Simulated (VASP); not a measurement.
OSZICAR of a VASP run on MnSb (NiAs type):

File OSZICAR:
```
       N       E                     dE             d eps       ncg     rms          rms(c)
DAV:   1     0.266115647997E+03    0.26612E+03   -0.16816E+04  3640   0.113E+03
DAV:   2    -0.915405516424E+01   -0.27527E+03   -0.26630E+03  3244   0.336E+02
DAV:   3    -0.237910013837E+02   -0.14637E+02   -0.14170E+02  3686   0.839E+01
DAV:   4    -0.241185844973E+02   -0.32758E+00   -0.32603E+00  3446   0.123E+01
DAV:   5    -0.241250707953E+02   -0.64863E-02   -0.64837E-02  3570   0.207E+00    0.278E+01
DAV:   6    -0.332198349657E+02   -0.90948E+01   -0.57247E+01  3284   0.670E+01    0.336E+01
DAV:   7    -0.247263602695E+02    0.84935E+01   -0.67078E+01  3234   0.594E+01    0.961E+00
DAV:   8    -0.244840231561E+02    0.24234E+00   -0.22593E+00  3242   0.980E+00    0.306E+00
DAV:   9    -0.244507009037E+02    0.33322E-01   -0.17471E-01  3442   0.279E+00    0.149E+00
DAV:  10    -0.244545998486E+02   -0.38989E-02   -0.61722E-02  3692   0.116E+00    0.832E-01
DAV:  11    -0.244638311831E+02   -0.92313E-02   -0.19173E-01  3562   0.186E+00    0.607E-01
DAV:  12    -0.244827664618E+02   -0.18935E-01   -0.24684E-02  3346   0.794E-01    0.409E-01
DAV:  13    -0.244893833106E+02   -0.66168E-02   -0.64449E-02  3940   0.107E+00    0.312E-01
DAV:  14    -0.244946970504E+02   -0.53137E-02   -0.52051E-03  3192   0.385E-01    0.195E-01
DAV:  15    -0.244959639265E+02   -0.12669E-02   -0.29578E-03  3572   0.279E-01    0.987E-02
DAV:  16    -0.244956148776E+02    0.34905E-03   -0.74313E-03  3780   0.422E-01    0.760E-02
DAV:  17    -0.244965347874E+02   -0.91991E-03   -0.68126E-04  3146   0.220E-01    0.256E-02
DAV:  18    -0.244965468855E+02   -0.12098E-04   -0.38996E-04  3960   0.966E-02    0.259E-02
DAV:  19    -0.244965894683E+02   -0.42583E-04   -0.13720E-04  3896   0.637E-02    0.154E-02
DAV:  20    -0.244965781737E+02    0.11295E-04   -0.41956E-04  3998   0.953E-02    0.167E-02
DAV:  21    -0.244966077089E+02   -0.29535E-04   -0.10067E-04  3972   0.435E-02    0.102E-02
DAV:  22    -0.244966270365E+02   -0.19328E-04   -0.19129E-05  2694   0.236E-02    0.386E-03
DAV:  23    -0.244966311999E+02   -0.41634E-05   -0.26017E-06  1588   0.112E-02    0.153E-03
DAV:  24    -0.244966315156E+02   -0.31566E-06   -0.35290E-07  1572   0.531E-03
   1 F= -.24496632E+02 E0= -.24496555E+02  d E =-.230568E-03  mag=     1.0000
```

Problem. Which electronic solver shows in the log?

Solution. It is blocked Davidson (ALGO = Normal, or the opening steps of other solvers). The INCAR had ALGO = Normal.

Problem. How was spin treated?

Solution. Collinear spin (ISPIN = 2): the summary line carries one mag value, 1.00 μB in the cell.

Problem. Can the final energy be trusted as converged?

Solution. Self-consistency was reached. It stopped with EDIFF = 1E-6, NELM = 100 (PBE GGA, plane waves, VASP's PBE PAW potentials (set 64)). The moments were started parallel, and other spin orders were not tried in this run.

The compound is MnSb in the NiAs type structure. The cell was not relaxed at this level. The run is one of a series of settings (NUPDOWN = 1 against the base run), some of them coarse on purpose. The total moment is imposed (NUPDOWN), so this need not be the lowest spin state.
